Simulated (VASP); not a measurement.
All values below come from PBE GGA, VASP's PBE PAW potentials (set 64) (plane waves; VASP).

A VASP calculation is set up with these files.

**KPOINTS**
```
Regular mesh
0
gamma
  1 1 1
```

**INCAR**
```
! general
SYSTEM =Cd26S27
PREC   =Normal
ENCUT  =400
LREAL  =Auto
LASPH  =.TRUE.
ISYM   =0
NELECT =473.0

! electronic loop
EDIFF  =1E-5
NELM   =100
NELMIN =4
ALGO   =Fast
LMAXMIX=4

! smearing
ISMEAR =0
SIGMA  =0.05

! functional
GGA    =PE

! spin
ISPIN  =2
NUPDOWN=1

! ions
IBRION =2
NSW    =60
ISIF   =2
EDIFFG =-0.03

! output
LWAVE  =.FALSE.
LCHARG =.FALSE.
LORBIT =10
```

File POSCAR:
```
Cd26S27
1
    0.0000000000     8.9029342209     8.9029342209
    8.9029342209     0.0000000000     8.9029342209
    8.9029342209     8.9029342209     0.0000000000
Cd S
26 27
Direct
  0.0000000000   0.0000000000   0.0000000000
  0.0000000000   0.0000000000   0.3333330000
  0.0000000000   0.0000000000   0.6666670000
  0.0000000000   0.3333330000   0.0000000000
  0.0000000000   0.3333330000   0.3333330000
  0.0000000000   0.3333330000   0.6666670000
  0.0000000000   0.6666670000   0.0000000000
  0.0000000000   0.6666670000   0.3333330000
  1.0000000000   0.6666670000   0.6666670000
  0.3333330000   0.0000000000   0.0000000000
  0.3333330000   0.0000000000   0.3333330000
  0.3333330000   0.0000000000   0.6666670000
  0.3333330000   0.3333330000   0.0000000000
  0.3333330000   0.3333330000   0.3333330000
  0.3333330000   0.6666670000   0.0000000000
  0.3333330000   0.6666670000   0.3333330000
  0.3333330000   0.6666670000   0.6666670000
  0.6666670000   0.0000000000   0.0000000000
  0.6666670000   0.0000000000   0.3333330000
  0.6666670000   1.0000000000   0.6666670000
  0.6666670000   0.3333330000   0.0000000000
  0.6666670000   0.3333330000   0.3333330000
  0.6666670000   0.3333330000   0.6666670000
  0.6666670000   0.6666670000   0.0000000000
  0.6666670000   0.6666670000   0.3333330000
  0.6666670000   0.6666670000   0.6666670000
  0.0833330000   0.0833330000   0.0833330000
  0.0833330000   0.0833330000   0.4166670000
  0.0833330000   0.0833330000   0.7500000000
  0.0833330000   0.4166670000   0.0833330000
  0.0833330000   0.4166670000   0.4166670000
  0.0836780000   0.4186430000   0.7533470000
  0.0833330000   0.7500000000   0.0833330000
  0.0833330000   0.7500000000   0.4166670000
  0.0833330000   0.7500000000   0.7500000000
  0.4166670000   0.0833330000   0.0833330000
  0.4166670000   0.0833330000   0.4166670000
  0.4191180000   0.0845910000   0.7525410000
  0.4166670000   0.4166670000   0.0833330000
  0.4149780000   0.4206360000   0.4150870000
  0.4136920000   0.4161650000   0.7550070000
  0.4166670000   0.7500000000   0.0833330000
  0.4166670000   0.7500000000   0.4166670000
  0.4166670000   0.7500000000   0.7500000000
  0.7500000000   0.0833330000   0.0833330000
  0.7500000000   0.0833330000   0.4166670000
  0.7500000000   0.0833330000   0.7500000000
  0.7500000000   0.4166670000   0.0833330000
  0.7500000000   0.4166670000   0.4166670000
  0.7500000000   0.4166670000   0.7500000000
  0.7500000000   0.7500000000   0.0833330000
  0.7500000000   0.7500000000   0.4166670000
  0.7500000000   0.7500000000   0.7500000000
```

POTCAR, in this order: Cd S (PBE.64 set). Program: vasp_gam. The INCAR's line for the spin-polarised start is left out here.

Output of the run:

File OSZICAR:
```
...
DAV:   1    -0.158413704609E+03   -0.43053E-01   -0.25411E+01  1184   0.879E+00    0.142E+00
RMM:   2    -0.158433134978E+03   -0.19430E-01   -0.22863E-01  1136   0.917E-01    0.334E-01
RMM:   3    -0.158436512200E+03   -0.33772E-02   -0.35300E-02  1138   0.361E-01    0.289E-01
RMM:   4    -0.158436685320E+03   -0.17312E-03   -0.52508E-03  1145   0.141E-01    0.252E-01
RMM:   5    -0.158436489801E+03    0.19552E-03   -0.18051E-03  1141   0.718E-02    0.843E-02
RMM:   6    -0.158436517000E+03   -0.27199E-04   -0.45196E-04  1129   0.300E-02    0.488E-02
RMM:   7    -0.158436509629E+03    0.73708E-05   -0.72334E-05   869   0.135E-02
   2 F= -.15843651E+03 E0= -.15842445E+03  d E =-.658559E-01  mag=     1.0000
       N       E                     dE             d eps       ncg     rms          rms(c)
DAV:   1    -0.158438210503E+03   -0.16935E-02   -0.42385E+01  1152   0.113E+01    0.195E+00
RMM:   2    -0.158471181260E+03   -0.32971E-01   -0.38655E-01  1136   0.120E+00    0.458E-01
RMM:   3    -0.158476863058E+03   -0.56818E-02   -0.58918E-02  1136   0.471E-01    0.389E-01
RMM:   4    -0.158477116289E+03   -0.25323E-03   -0.87265E-03  1142   0.183E-01    0.332E-01
RMM:   5    -0.158476844127E+03    0.27216E-03   -0.29153E-03  1141   0.925E-02    0.104E-01
RMM:   6    -0.158476892053E+03   -0.47925E-04   -0.68224E-04  1138   0.379E-02    0.589E-02
RMM:   7    -0.158476888929E+03    0.31235E-05   -0.12213E-04   984   0.174E-02    0.342E-02
RMM:   8    -0.158476881290E+03    0.76392E-05   -0.85836E-05   914   0.135E-02
   3 F= -.15847688E+03 E0= -.15846192E+03  d E =-.106228E+00  mag=     1.0000
       N       E                     dE             d eps       ncg     rms          rms(c)
DAV:   1    -0.158476567971E+03    0.32096E-03   -0.19652E+00  1192   0.243E+00    0.395E-01
RMM:   2    -0.158478114140E+03   -0.15462E-02   -0.17911E-02  1136   0.255E-01    0.988E-02
RMM:   3    -0.158478373756E+03   -0.25962E-03   -0.26921E-03  1137   0.101E-01    0.841E-02
RMM:   4    -0.158478378851E+03   -0.50952E-05   -0.37987E-04  1138   0.386E-02    0.650E-02
RMM:   5    -0.158478372424E+03    0.64270E-05   -0.14197E-04  1073   0.199E-02    0.196E-02
RMM:   6    -0.158478374748E+03   -0.23242E-05   -0.27024E-05   748   0.772E-03
   4 F= -.15847837E+03 E0= -.15846277E+03  d E =-.107721E+00  mag=     1.0000
       N       E                     dE             d eps       ncg     rms          rms(c)
DAV:   1    -0.158481722377E+03   -0.33500E-02   -0.39255E+00  1152   0.356E+00    0.494E-01
RMM:   2    -0.158484514293E+03   -0.27919E-02   -0.32657E-02  1136   0.374E-01    0.138E-01
RMM:   3    -0.158484974925E+03   -0.46063E-03   -0.48606E-03  1136   0.148E-01    0.121E-01
RMM:   4    -0.158484983943E+03   -0.90186E-05   -0.70115E-04  1142   0.562E-02    0.979E-02
RMM:   5    -0.158484965026E+03    0.18918E-04   -0.27425E-04  1137   0.297E-02    0.300E-02
RMM:   6    -0.158484966248E+03   -0.12220E-05   -0.48462E-05   866   0.113E-02
   5 F= -.15848497E+03 E0= -.15846841E+03  d E =-.659150E-02  mag=     1.0000
       N       E                     dE             d eps       ncg     rms          rms(c)
DAV:   1    -0.158482645210E+03    0.23198E-02   -0.64943E+00  1152   0.458E+00    0.637E-01
RMM:   2    -0.158487283124E+03   -0.46379E-02   -0.54567E-02  1136   0.483E-01    0.179E-01
RMM:   3    -0.158488070707E+03   -0.78758E-03   -0.81751E-03  1136   0.192E-01    0.157E-01
RMM:   4    -0.158488088128E+03   -0.17421E-04   -0.11717E-03  1142   0.727E-02    0.126E-01
RMM:   5    -0.158488060431E+03    0.27697E-04   -0.45885E-04  1137   0.384E-02    0.376E-02
RMM:   6    -0.158488062963E+03   -0.25316E-05   -0.78697E-05   882   0.145E-02
   6 F= -.15848806E+03 E0= -.15847022E+03  d E =-.968821E-02  mag=     1.0000
       N       E                     dE             d eps       ncg     rms          rms(c)
DAV:   1    -0.158488610243E+03   -0.54981E-03   -0.75212E-01  1152   0.157E+00    0.289E-01
RMM:   2    -0.158489616321E+03   -0.10061E-02   -0.11587E-02  1136   0.200E-01    0.673E-02
RMM:   3    -0.158489798993E+03   -0.18267E-03   -0.18425E-03  1137   0.827E-02    0.839E-02
RMM:   4    -0.158489817161E+03   -0.18168E-04   -0.32789E-04  1148   0.328E-02    0.803E-02
RMM:   5    -0.158489794171E+03    0.22990E-04   -0.10296E-04   884   0.165E-02    0.285E-02
RMM:   6    -0.158489805138E+03   -0.10967E-04   -0.83165E-05   845   0.105E-02    0.225E-02
RMM:   7    -0.158489798496E+03    0.66426E-05   -0.91364E-06   670   0.485E-03
   7 F= -.15848980E+03 E0= -.15847155E+03  d E =-.173553E-02  mag=     1.0000
       N       E                     dE             d eps       ncg     rms          rms(c)
DAV:   1    -0.158488112116E+03    0.16930E-02   -0.17474E+00  1144   0.239E+00    0.445E-01
RMM:   2    -0.158490469036E+03   -0.23569E-02   -0.26886E-02  1136   0.305E-01    0.101E-01
RMM:   3    -0.158490876278E+03   -0.40724E-03   -0.41898E-03  1137   0.125E-01    0.126E-01
RMM:   4    -0.158490914905E+03   -0.38627E-04   -0.74731E-04  1151   0.495E-02    0.122E-01
RMM:   5    -0.158490859896E+03    0.55009E-04   -0.24281E-04  1131   0.249E-02    0.413E-02
RMM:   6    -0.158490884063E+03   -0.24167E-04   -0.18809E-04   922   0.161E-02    0.335E-02
RMM:   7    -0.158490868993E+03    0.15070E-04   -0.21758E-05   730   0.747E-03    0.169E-02
RMM:   8    -0.158490864545E+03    0.44483E-05   -0.47321E-05   831   0.759E-03
   8 F= -.15849086E+03 E0= -.15847202E+03  d E =-.280158E-02  mag=     1.0000
       N       E                     dE             d eps       ncg     rms          rms(c)
DAV:   1    -0.158490500498E+03    0.36850E-03   -0.12488E+00  1168   0.197E+00    0.295E-01
RMM:   2    -0.158492056460E+03   -0.15560E-02   -0.17239E-02  1136   0.233E-01    0.803E-02
RMM:   3    -0.158492342027E+03   -0.28557E-03   -0.29290E-03  1142   0.953E-02    0.104E-01
RMM:   4    -0.158492367223E+03   -0.25196E-04   -0.47196E-04  1164   0.369E-02    0.957E-02
RMM:   5    -0.158492337349E+03    0.29874E-04   -0.70893E-05   839   0.156E-02    0.645E-02
RMM:   6    -0.158492340405E+03   -0.30560E-05   -0.27677E-04  1089   0.170E-02    0.259E-02
RMM:   7    -0.158492334021E+03    0.63845E-05   -0.91550E-06   669   0.526E-03
   9 F= -.15849233E+03 E0= -.15847280E+03  d E =-.146948E-02  mag=     1.0000
       N       E                     dE             d eps       ncg     rms          rms(c)
DAV:   1    -0.158486561981E+03    0.57784E-02   -0.46027E+00  1160   0.379E+00    0.571E-01
RMM:   2    -0.158492363474E+03   -0.58015E-02   -0.64826E-02  1136   0.451E-01    0.155E-01
RMM:   3    -0.158493476847E+03   -0.11134E-02   -0.11306E-02  1146   0.185E-01    0.203E-01
RMM:   4    -0.158493549377E+03   -0.72530E-04   -0.16040E-03  1161   0.701E-02    0.180E-01
RMM:   5    -0.158493419333E+03    0.13004E-03   -0.31717E-04  1131   0.311E-02    0.107E-01
RMM:   6    -0.158493457732E+03   -0.38399E-04   -0.89920E-04  1202   0.311E-02    0.504E-02
RMM:   7    -0.158493429880E+03    0.27852E-04   -0.35625E-05   796   0.984E-03    0.392E-02
RMM:   8    -0.158493400244E+03    0.29636E-04   -0.12886E-04   868   0.108E-02    0.983E-03
RMM:   9    -0.158493400684E+03   -0.44024E-06   -0.73439E-06   660   0.457E-03
  10 F= -.15849340E+03 E0= -.15847241E+03  d E =-.253614E-02  mag=     1.0000
       N       E                     dE             d eps       ncg     rms          rms(c)
DAV:   1    -0.158491932518E+03    0.14677E-02   -0.20316E+00  1160   0.252E+00    0.360E-01
RMM:   2    -0.158494216650E+03   -0.22841E-02   -0.25653E-02  1136   0.290E-01    0.961E-02
RMM:   3    -0.158494654598E+03   -0.43795E-03   -0.44055E-03  1146   0.118E-01    0.130E-01
RMM:   4    -0.158494679206E+03   -0.24607E-04   -0.61162E-04  1162   0.443E-02    0.114E-01
RMM:   5    -0.158494623354E+03    0.55851E-04   -0.15300E-04  1052   0.205E-02    0.607E-02
RMM:   6    -0.158494641297E+03   -0.17942E-04   -0.29005E-04  1087   0.184E-02    0.308E-02
RMM:   7    -0.158494632280E+03    0.90169E-05   -0.13852E-05   698   0.625E-03
  11 F= -.15849463E+03 E0= -.15847275E+03  d E =-.123160E-02  mag=     1.0000
```

**OUTCAR**
```
------------------------ aborting loop because EDIFF is reached ----------------------------------------
  FORCE on cell =-STRESS in cart. coord.  units (eV):
  Direction    XX          YY          ZZ          XY          YZ          ZX
  --------------------------------------------------------------------------------------
  Total       -8.8499076     -8.8442333     -8.7355577     -0.0495338     -0.0171446     -0.0190029
  in kB      -10.0466166    -10.0401750     -9.9168040     -0.0562319     -0.0194629     -0.0215725
  external PRESSURE =     -10.0011985 kB  Pullay stress =       0.0000000 kB
  volume of cell :     1411.33
      direct lattice vectors                 reciprocal lattice vectors
     0.000000000  8.902934221  8.902934221    -0.056161260  0.056161260  0.056161260
     8.902934221  0.000000000  8.902934221     0.056161260 -0.056161260  0.056161260
     8.902934221  8.902934221  0.000000000     0.056161260  0.056161260 -0.056161260
  FREE ENERGIE OF THE ION-ELECTRON SYSTEM (eV)
  ---------------------------------------------------
  free  energy   TOTEN  =      -158.4946322798 eV

  energy  without entropy=     -158.4508594843  energy(sigma->0) =     -158.47274588

 total charge

# of ion       s       p       d       tot
------------------------------------------
    1        0.403   0.295   9.560  10.258
    2        0.405   0.297   9.560  10.261
    3        0.405   0.297   9.560  10.261
    4        0.409   0.299   9.555  10.262
    5        0.405   0.296   9.560  10.261
    6        0.409   0.299   9.555  10.263
    7        0.403   0.295   9.560  10.259
    8        0.403   0.296   9.560  10.259
    9        0.409   0.299   9.555  10.263
   10        0.409   0.299   9.555  10.262
   11        0.405   0.296   9.560  10.261
   12        0.409   0.299   9.555  10.263
   13        0.409   0.300   9.555  10.263
   14        0.409   0.300   9.555  10.263
   15        0.405   0.298   9.558  10.261
   16        0.409   0.298   9.555  10.262
   17        0.409   0.298   9.555  10.262
   18        0.403   0.295   9.560  10.259
   19        0.403   0.296   9.560  10.259
   20        0.409   0.300   9.555  10.263
   21        0.405   0.298   9.558  10.261
   22        0.409   0.298   9.555  10.262
   23        0.409   0.299   9.555  10.263
   24        0.405   0.298   9.558  10.261
   25        0.403   0.295   9.560  10.258
   26        0.405   0.298   9.558  10.262
   27        1.317   2.388   0.000   3.705
   28        1.316   2.391   0.000   3.708
   29        1.317   2.388   0.000   3.705
   30        1.317   2.388   0.000   3.705
   31        1.317   2.389   0.000   3.705
   32        1.336   2.333   0.000   3.669
   33        1.316   2.390   0.000   3.706
   34        1.317   2.389   0.000   3.705
   35        1.317   2.388   0.000   3.705
   36        1.317   2.388   0.000   3.705
   37        1.317   2.389   0.000   3.705
   38        1.337   2.333   0.000   3.669
   39        1.322   2.376   0.000   3.698
   40        1.336   2.332   0.000   3.669
   41        1.336   2.336   0.000   3.671
   42        1.322   2.375   0.000   3.697
   43        1.317   2.388   0.000   3.704
   44        1.322   2.377   0.000   3.699
   45        1.316   2.390   0.000   3.706
   46        1.317   2.389   0.000   3.705
   47        1.317   2.389   0.000   3.705
   48        1.322   2.375   0.000   3.697
   49        1.317   2.388   0.000   3.705
   50        1.322   2.377   0.000   3.699
   51        1.316   2.391   0.000   3.707
   52        1.316   2.391   0.000   3.707
   53        1.322   2.376   0.000   3.698
--------------------------------------------------
tot         46.223  71.941 248.489 366.654

 magnetization (x)

# of ion       s       p       d       tot
------------------------------------------
    1       -0.000  -0.000   0.001   0.001
    2       -0.001   0.001   0.003   0.002
    3       -0.000   0.000   0.002   0.001
    4       -0.002   0.001   0.007   0.006
    5       -0.000   0.000   0.002   0.001
    6       -0.001  -0.002   0.004   0.001
    7       -0.000  -0.000   0.001   0.001
    8       -0.000  -0.000   0.001   0.001
    9       -0.002   0.001   0.007   0.006
   10       -0.002   0.001   0.007   0.006
   11       -0.000   0.000   0.002   0.001
   12       -0.001  -0.002   0.004   0.001
   13        0.000   0.001  -0.000   0.001
   14       -0.001  -0.002   0.004   0.001
   15       -0.001  -0.000   0.002   0.001
   16       -0.002   0.001   0.007   0.006
   17        0.000   0.000  -0.000   0.001
   18       -0.000  -0.000   0.001   0.001
   19       -0.000  -0.000   0.001   0.001
   20       -0.002   0.001   0.007   0.006
   21       -0.001  -0.000   0.002   0.001
   22       -0.002   0.001   0.007   0.006
   23        0.000   0.001  -0.000   0.001
   24       -0.001  -0.001   0.004   0.002
   25       -0.000  -0.000   0.001   0.001
   26       -0.001  -0.000   0.002   0.001
   27        0.000   0.016   0.000   0.017
   28        0.000   0.007   0.000   0.008
...
```
(Selected blocks of OUTCAR.)

**CONTCAR**
```
Cd26S27
   1.00000000000000
     0.0000000000000000    8.9029342209000006    8.9029342209000006
     8.9029342209000006    0.0000000000000000    8.9029342209000006
     8.9029342209000006    8.9029342209000006    0.0000000000000000
  Cd              S
    26    27
Direct
     0.0010085144050365    0.0010274292341816    0.9989075022411600
     0.9997917092709181    0.0003963307147739    0.3334007746259560
     0.0000978320848200    0.0002507748039768    0.6670171849897139
     0.0017545653679915    0.3352748189523780    0.9950776650618980
     0.9992923139746098    0.3337901540721936    0.3342316530347693
     0.0017578073695309    0.3355198272771679    0.6689116509530956
     0.0007924868418164    0.6658453816956825    0.9992287606421522
     0.0007652924474686    0.6658310167796920    0.3341533026827855
     0.0017400102445861    0.6620051047393232    0.6683511724966429
     0.3353728480474505    0.0020428233755631    0.9946803856552975
     0.3338362261869320    0.9998546003998621    0.3339387491221145
     0.3356898311957200    0.0019387439845550    0.6688682043448835
     0.3346249992763788    0.3347609460977231    0.9956232455148054
     0.3346030259779244    0.3349313752794869    0.3352539576803644
     0.3337208496485529    0.6665644124512328    0.9997449531092509
     0.3342690426098179    0.6622854013808885    0.3350357809435842
     0.3350136740384624    0.6610961329635535    0.6689422134199391
     0.6659209970077592    0.0007735243160191    0.9991956481026050
     0.6658538804788678    0.0007471271546801    0.3342281884862021
     0.6620651930239864    0.0017672033446704    0.6682744337265686
     0.6665128089614499    0.3336429535802778    0.9997633748339365
     0.6608720855165784    0.3349869253158808    0.3356820790284308
     0.6607627000831952    0.3350549595584486    0.6690305955870320
     0.6666999363425457    0.6663723866132036    0.9997048777267962
     0.6660957427447434    0.6661535289210768    0.3339404540564629
     0.6664938715411990    0.6664311308595234    0.6672673201914245
     0.0839486164235666    0.0839199606019370    0.0832932070967727
     0.0833648832143715    0.0834433634667930    0.4168714331203195
     0.0843082860363060    0.0841355896115539    0.7489110897602645
     0.0833489900570313    0.4158352170352491    0.0840428635011802
     0.0835386458046657    0.4159927627000907    0.4175654962524965
     0.0847764576109377    0.4167551756944364    0.7497344575337372
     0.0835379934613430    0.7500098942724245    0.0832890953660640
     0.0832598272320139    0.7504547908303217    0.4172292732556567
     0.0836203154160437    0.7503855098405625    0.7492539584037637
     0.4158917434831204    0.0835468264519518    0.0838444544209754
     0.4159895567023545    0.0839205037927302    0.4174849362672901
     0.4167601605926620    0.0853020285390052    0.7494513886382311
     0.4164303468285685    0.4165201103281163    0.0837185605098114
     0.4157034698451824    0.4168633443058760    0.4175890727648554
     0.4158117128409560    0.4160698776034600    0.7505975870030424
     0.4166383792796496    0.7504000864588104    0.0832630398587625
     0.4157897515231972    0.7500088141163219    0.4173740321591092
     0.4166807003803901    0.7504439624501202    0.7497256082860988
     0.7500345273515422    0.0834838021161146    0.0833043879951256
     0.7498848310300158    0.0838014176930290    0.4172832947131619
     0.7502671554404233    0.0837487051508284    0.7492402596574166
     0.7500584208933773    0.4163715222303956    0.0837256163049107
     0.7493786155795439    0.4158835655125278    0.4176096274347610
     0.7502714623845229    0.4165841064020779    0.7497840841703236
     0.7499272211627623    0.7498992864508959    0.0831133755039266
     0.7499741614117388    0.7500153947941455    0.4170661097706104
     0.7501945233253670    0.7502273676842203    0.7498275619934645
```

The cell is charged, with a uniform compensating background. The supercell is sampled at Γ alone, which is coarse: total energies, pressure and levels can be off, energies of defects by several tenths of an eV. The run has a spin-polarised start, and NUPDOWN holds the total moment at 1 μB. This rules out the high-spin state with the vacancy's three holes parallel (3 μB), which may lie lower.

The cell is a supercell of zinc-blende CdS with a defect: vac_Cd (one Cd removed), charge +1. The lattice vectors were held fixed while the atoms relaxed.
